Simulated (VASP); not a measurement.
Input of a VASP 6.6.1 run:

File INCAR:

```
SYSTEM = Cs2NaBiF5
PREC = Accurate
ENCUT = 520
EDIFF = 1E-7
ISMEAR = -1
SIGMA = 0.1
LREAL = .FALSE.
LASPH = .TRUE.
NELM = 100
ALGO = Fast
ISIF = 2
LWAVE = .FALSE.
LCHARG = .FALSE.
GGA = PE
NELECT = 76.0
NBANDS = 48
```

The input KPOINTS:

```
Automatic mesh
0
Gamma
  4 4 4
  0 0.5 0
```

POSCAR

```
Cs2NaBiF5
1.0
    0.0169770000      4.6188580000      4.7719310000
    4.6785530000     -0.0124830000      4.8013910000
    4.6962290000      4.6659940000     -0.0301590000
F Na Bi Cs
5 1 1 2
Direct
    0.7500120000      0.2589370000      0.2290790000
    0.2558640000      0.7454630000      0.7610710000
    0.7811780000      0.2233990000      0.7559320000
    0.2403650000      0.2421360000      0.7579500000
    0.7616810000      0.7561420000      0.2455800000
    0.4986190000      0.5103250000      0.4996680000
    0.0035800000      0.9984470000      0.0000010000
    0.2307180000      0.2601290000      0.2522370000
    0.7510080000      0.7470300000      0.7481480000
```

Potentials or basis: VASP PAW PBE potentials, release 64 (F, Na_pv, Bi_d, Cs_sv).

Run with:

```sh
$ cat potpaw_PBE.64/F/POTCAR potpaw_PBE.64/Na_pv/POTCAR potpaw_PBE.64/Bi_d/POTCAR potpaw_PBE.64/Cs_sv/POTCAR > POTCAR
$ mpirun -np 1 vasp_std > vasp.out
```

Question: What does it give for the largest force?

Answer: 3.747 eV/Å.

Question: What does it give for the band gap on the k mesh?

Answer: 0.32 eV, indirect (least direct gap 0.47 eV).

Forces on the atoms (eV/Å):
```
F    0.826  0.008  0.030
F   -0.771  0.002  0.005
F   -0.156 -3.673  0.132
F    0.002 -0.067  0.730
F    0.010  0.035 -0.770
Na  -0.119  0.011 -0.045
Bi   0.207  3.738 -0.155
Cs  -0.036  0.016  0.074
Cs   0.036 -0.071 -0.003
```

Caveat: the cell carries a net charge on a neutralising background, which shifts energy and pressure; the cell is charged against a uniform background, so pressure and absolute levels hang on convention; spin-orbit coupling is left out, which as a rule narrows the gap of such compounds by several tenths of an eV.

Cost: the PBE single point behind this (9 atoms in its input) needed 8.7 min on one MPI rank of AMD EPYC 9R45 (Zen 5). The host was shared with other jobs.
